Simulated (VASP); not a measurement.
Output of a VASP run:

**OUTCAR**
```
 ion  position               nearest neighbor table
   1  0.250  0.250  0.250-   3 2.83   3 2.83   3 2.83   3 2.83   2 3.27   2 3.27   2 3.27   2 3.27
                             2 3.27   2 3.27
   2  0.750  0.750  0.750-   3 2.83   3 2.83   3 2.83   3 2.83   1 3.27   1 3.27   1 3.27   1 3.27
                             1 3.27   1 3.27
   3  0.000  0.000  0.000-   2 2.83   2 2.83   2 2.83   1 2.83   2 2.83   1 2.83   1 2.83   1 2.83
  LATTYP: Found a face centered cubic cell.
 ALAT       =     6.5300705754
 Subroutine PRICEL returns:
 Original cell was already a primitive cell.
 Subroutine GETGRP returns: Found 48 space group operations
The static configuration has the point symmetry O_h .
The dynamic configuration has the point symmetry O_h .
 Subroutine INISYM returns: Found 48 space group operations
 Subroutine IBZKPT returns following result:
 Found     16 irreducible k-points:

 Following reciprocal coordinates:
            Coordinates               Weight
  0.000000  0.000000  0.000000      1.000000
  0.166667  0.000000  0.000000      8.000000
  0.333333  0.000000  0.000000      8.000000
  0.500000  0.000000  0.000000      4.000000
  0.166667  0.166667  0.000000      6.000000
  0.333333  0.166667  0.000000     24.000000
  0.500000  0.166667  0.000000     24.000000
 -0.333333  0.166667  0.000000     24.000000
 -0.166667  0.166667  0.000000     12.000000
  0.333333  0.333333  0.000000      6.000000
  0.500000  0.333333  0.000000     24.000000
 -0.333333  0.333333  0.000000     12.000000
  0.500000  0.500000  0.000000      3.000000
  0.500000  0.333333  0.166667     24.000000
 -0.333333  0.333333  0.166667     24.000000
 -0.333333  0.500000  0.166667     12.000000
   k-points           NKPTS =     16   k-points in BZ     NKDIM =     16   number of bands    NBANDS=      8
   number of dos      NEDOS =    301   number of ions     NIONS =      3
   total plane-waves  NPLWV =  46656
   dimension x,y,z NGX =    36 NGY =   36 NGZ =   36
   dimension x,y,z NGXF=    72 NGYF=   72 NGZF=   72
   ions per type =               2   1
   PREC   = accura    normal or accurate (medium, high low for compatibility)
   ISTART =      0    job   : 0-new  1-cont  2-samecut
   ICHARG =      2    charge: 1-file 2-atom 10-const
   ISPIN  =      1    spin polarized calculation?
   LNONCOLLINEAR =      F non collinear calculations
   LSORBIT =      F    spin-orbit coupling
   INIWAV =      1    electr: 0-lowe 1-rand  2-diag
   ENCUT  =  520.0 eV  38.22 Ry    6.18 a.u.   8.59  8.59  8.59*2*pi/ulx,y,z
   NELM   =    100;   NELMIN=  2; NELMDL= -5     # of ELM steps
   EDIFF  = 0.1E-06   stopping-criterion for ELM
   LREAL  =      F    real-space projection
   NLSPLINE    = F    spline interpolate recip. space projectors
   LMAXMIX     =    2 max onsite mixed and CHGCAR
   VOSKOWN=      0    Vosko Wilk Nusair interpolation
   EDIFFG = 0.1E-05   stopping-criterion for IOM
   NSW    =      0    number of steps for IOM
   NBLOCK =      1;   KBLOCK =      1    inner block; outer block
   IBRION =     -1    ionic relax: 0-MD 1-quasi-New 2-CG
   NFREE  =      0    steps in history (QN), initial steepest desc. (CG)
   ISIF   =      2    stress and relaxation
   ISYM   =      2    0-nonsym 1-usesym 2-fastsym
   TEIN   =    0.0    initial temperature
   TEBEG  =    0.0;   TEEND  =   0.0 temperature during run
   SMASS  =  -3.00    Nose mass-parameter (am)
   PSTRESS=    0.0 pullay stress
   NELECT =       8.0000    total number of electrons
   EFERMI =   0.00;   METHOD = LEGACY
   ISMEAR =     0;   SIGMA  =   0.05  broadening in eV -4-tet -1-fermi 0-gaus
   IALGO  =     38    algorithm
   LDIAG  =      T    sub-space diagonalisation (order eigenvalues)
   IMIX   =      4    mixing-type and parameters
     AMIX     =   0.40;   BMIX     =  1.00
     AMIX_MAG =   1.60;   BMIX_MAG =  1.00
     AMIN     =   0.10
   GGA     = RE    functional components
   VOSKOWN =     0    Vosko Wilk Nusair interpolation
   LHFCALC =     F    Hartree Fock is set to
   LHFONE  =     F    Hartree Fock one center treatment
   AEXX    =    0.0000 exact exchange contribution
...
```

File OSZICAR:
```
       N       E                     dE             d eps       ncg     rms          rms(c)
DAV:   1     0.702620662396E+01    0.70262E+01   -0.28272E+03   256   0.730E+02
DAV:   2    -0.857201068918E+01   -0.15598E+02   -0.14629E+02   368   0.658E+01
DAV:   3    -0.888490077916E+01   -0.31289E+00   -0.31289E+00   336   0.112E+01
DAV:   4    -0.888636599164E+01   -0.14652E-02   -0.14652E-02   408   0.895E-01
DAV:   5    -0.888636727396E+01   -0.12823E-05   -0.12823E-05   352   0.238E-02    0.370E+00
DAV:   6    -0.840716031286E+01    0.47921E+00   -0.12536E+00   312   0.457E+00    0.212E+00
DAV:   7    -0.834600993394E+01    0.61150E-01   -0.40011E-01   328   0.284E+00    0.948E-01
DAV:   8    -0.834779872400E+01   -0.17888E-02   -0.13692E-02   280   0.870E-01    0.261E-01
DAV:   9    -0.834784091532E+01   -0.42191E-04   -0.14620E-04   376   0.972E-02    0.187E-01
DAV:  10    -0.834803704889E+01   -0.19613E-03   -0.40032E-04   280   0.120E-01    0.687E-02
DAV:  11    -0.834803381073E+01    0.32382E-05   -0.51809E-06   328   0.153E-02    0.574E-02
DAV:  12    -0.834803037212E+01    0.34386E-05   -0.55647E-05   272   0.344E-02    0.206E-02
DAV:  13    -0.834803026220E+01    0.10992E-06   -0.14432E-06   344   0.929E-03    0.106E-02
DAV:  14    -0.834803032265E+01   -0.60442E-07   -0.30906E-07   264   0.255E-03
   1 F= -.83480303E+01 E0= -.83480303E+01  d E =-.284162E-07
```

**OUTCAR**
```
------------------------ aborting loop because EDIFF is reached ----------------------------------------
  FORCE on cell =-STRESS in cart. coord.  units (eV):
  Direction    XX          YY          ZZ          XY          YZ          ZX
  --------------------------------------------------------------------------------------
  Total       -1.2261802     -1.2261802     -1.2261802     -0.0000000     -0.0000000     -0.0000000
  in kB      -28.2209242    -28.2209242    -28.2209242     -0.0000000     -0.0000000     -0.0000000
  external PRESSURE =     -28.2209242 kB  Pullay stress =       0.0000000 kB
  volume of cell :       69.61
      direct lattice vectors                 reciprocal lattice vectors
     0.000000000  3.265035288  3.265035288    -0.153137702  0.153137702  0.153137702
     3.265035288  0.000000000  3.265035288     0.153137702 -0.153137702  0.153137702
     3.265035288  3.265035288  0.000000000     0.153137702  0.153137702 -0.153137702
  FREE ENERGIE OF THE ION-ELECTRON SYSTEM (eV)
  ---------------------------------------------------
  free  energy   TOTEN  =        -8.3480303226 eV

  energy  without entropy=       -8.3480302942  energy(sigma->0) =       -8.34803031
```
(Selected blocks of OUTCAR.)

POSCAR:
```
Mg2Si
1
    0.0000000000     3.2650352877     3.2650352877
    3.2650352877     0.0000000000     3.2650352877
    3.2650352877     3.2650352877     0.0000000000
Mg Si
2 1
Direct
  0.2500000000   0.2500000000   0.2500000000
  0.7500000000   0.7500000000   0.7500000000
  0.0000000000   0.0000000000   0.0000000000
```

Q: Reconstruct the remaining input files.

A: Several could match; the one computed here: the input of the run itself, revPBE GGA, plane waves, VASP's PBE PAW potentials (set 64).

INCAR:
```
# general
SYSTEM = Mg2Si
PREC   = Accurate
ENCUT  = 520
LREAL  = .FALSE.
LASPH  = .TRUE.

# electronic loop
EDIFF  = 1E-7
NELM   = 100
ALGO   = Normal

# smearing
ISMEAR = 0
SIGMA  = 0.05

# functional
GGA    = RE

# ions
ISIF   = 2

# output
LWAVE  = .FALSE.
LCHARG = .FALSE.
```

KPOINTS:
```
Automatic mesh
0
G
  6 6 6
0 0 0
```

POTCAR, in this order: Mg Si (PBE.64 set). Program: vasp_std.

The compound is Mg2Si in the antifluorite structure. This cell is one point of a volume scan, at 1.06 of the reference volume.
